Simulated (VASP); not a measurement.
Level of theory: HSEsol screened hybrid, VASP's PBE PAW potentials (set 64) (plane waves; VASP).

VASP input:

**INCAR**
```
# general
SYSTEM    =  EuS
PREC      =  Accurate
ENCUT     =  520   # plane-wave cut-off (eV)
LREAL     =  F   # projection in real space or not
LASPH     =  T   # aspherical one-centre terms
ISYM      =  3

# electronic loop
EDIFF     =  1E-6   # SCF stop (eV)
NELM      =  60
ALGO      =  Normal   # blocked Davidson
LMAXMIX   =  6   # l cut-off of mixed one-centre charges

# smearing
ISMEAR    =  0   # Gaussian
SIGMA     =  0.05   # width (eV)

# functional
GGA       =  PS
LHFCALC   =  T
AEXX      =  0.25
HFSCREEN  =  0.2
PRECFOCK  =  Fast

# ions
ISIF      =  2

# output
LWAVE     =  F
LCHARG    =  F
```

### KPOINTS
```
Regular mesh
0
G
6 6 6
0 0 0
```

File POSCAR:
```
EuS
1
    0.0000000000     2.9083292961     2.9083292961
    2.9083292961     0.0000000000     2.9083292961
    2.9083292961     2.9083292961     0.0000000000
Eu S
1 1
Direct
  0.0000000000   0.0000000000   0.0000000000
  0.5000000000   0.5000000000   0.5000000000
```

POTCAR, in this order: Eu_2 S (PBE.64 set). Program: vasp_std. Read from the step before: WAVECAR.

The run wrote:

File OSZICAR:
```
       N       E                     dE             d eps       ncg     rms          rms(c)
DAV:   1    -0.126359526927E+02   -0.12636E+02   -0.19670E-01   514   0.385E+00    0.668E-01
DAV:   2    -0.126365856373E+02   -0.63294E-03   -0.34919E-03   533   0.552E-01    0.404E-01
DAV:   3    -0.126364058586E+02    0.17978E-03   -0.11532E-03   545   0.195E-01    0.170E-01
DAV:   4    -0.126364362856E+02   -0.30427E-04   -0.14360E-04   526   0.707E-02    0.857E-02
DAV:   5    -0.126364326159E+02    0.36697E-05   -0.58194E-06   562   0.290E-02    0.538E-02
DAV:   6    -0.126364306213E+02    0.19946E-05   -0.49634E-06   573   0.215E-02    0.358E-02
DAV:   7    -0.126364304382E+02    0.18313E-06   -0.86368E-07   257   0.112E-02
   1 F= -.12636430E+02 E0= -.12636430E+02  d E =-.187651E-18
```

### OUTCAR
```
------------------------ aborting loop because EDIFF is reached ----------------------------------------
  FORCE on cell =-STRESS in cart. coord.  units (eV):
  Direction    XX          YY          ZZ          XY          YZ          ZX
  --------------------------------------------------------------------------------------
  Total       -0.5005670     -0.5005670     -0.5005670      0.0000000     -0.0000000     -0.0000000
  in kB      -16.3009198    -16.3009198    -16.3009198      0.0000000     -0.0000000     -0.0000000
  external PRESSURE =     -16.3009198 kB  Pullay stress =       0.0000000 kB
  volume of cell :       49.20
      direct lattice vectors                 reciprocal lattice vectors
     0.000000000  2.908329296  2.908329296    -0.171920009  0.171920009  0.171920009
     2.908329296  0.000000000  2.908329296     0.171920009 -0.171920009  0.171920009
     2.908329296  2.908329296  0.000000000     0.171920009  0.171920009 -0.171920009
  FREE ENERGIE OF THE ION-ELECTRON SYSTEM (eV)
  ---------------------------------------------------
  free  energy   TOTEN  =       -12.6364304382 eV

  energy  without entropy=      -12.6364304382  energy(sigma->0) =      -12.63643044

  exchange ACFDT corr.  =         0.00000000  see jH, gK, PRB 81, 115126
```
(Selected blocks of OUTCAR.)

The 4f electrons are frozen in the core of the lanthanide potential, so 4f levels, which can set the real gap, and their magnetism are missing.

The compound is EuS in the rock salt structure. This cell is one point of a volume scan, at 0.97 of the reference volume. The cell's shape comes from a PBE relaxation.
